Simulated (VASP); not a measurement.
Consider the following.

```
RbCl
1.0
    4.73722     0.00000     0.00000
    0.00000     4.73722     0.00000
    0.00000     0.00000    28.67116
Rb Cl
4 4
Direct
  0.00000   0.50000   0.32505
  0.50000   0.00000   0.44148
  0.00000   0.50000   0.55852
  0.50000   0.00000   0.67495
  0.00000   0.50000   0.44137
  0.50000   0.00000   0.32469
  0.00000   0.50000   0.67531
  0.50000   0.00000   0.55863
```

The numbers are results of PBE GGA, VASP's PBE PAW potentials (set 64) (plane waves; VASP), not measurements. Numerical set-up: PREC = Normal, 400 eV cut-off, 4×4×1 Γ-centred mesh, Gaussian smearing of 0.050 eV, potentials Rb_sv Cl.

Question: What does the run give for the energy per atom (σ→0), band gap (on the k-mesh) with the smallest direct gap where there is one?

Answer: 
```yaml
band gap (on the k-mesh): 4.69 eV
smallest direct gap (on the k-mesh): 4.69 eV
energy per atom (σ→0): -3301 meV/atom
```

The cell is a thin slab with vacuum, built from RbCl (rock salt): (100) face.
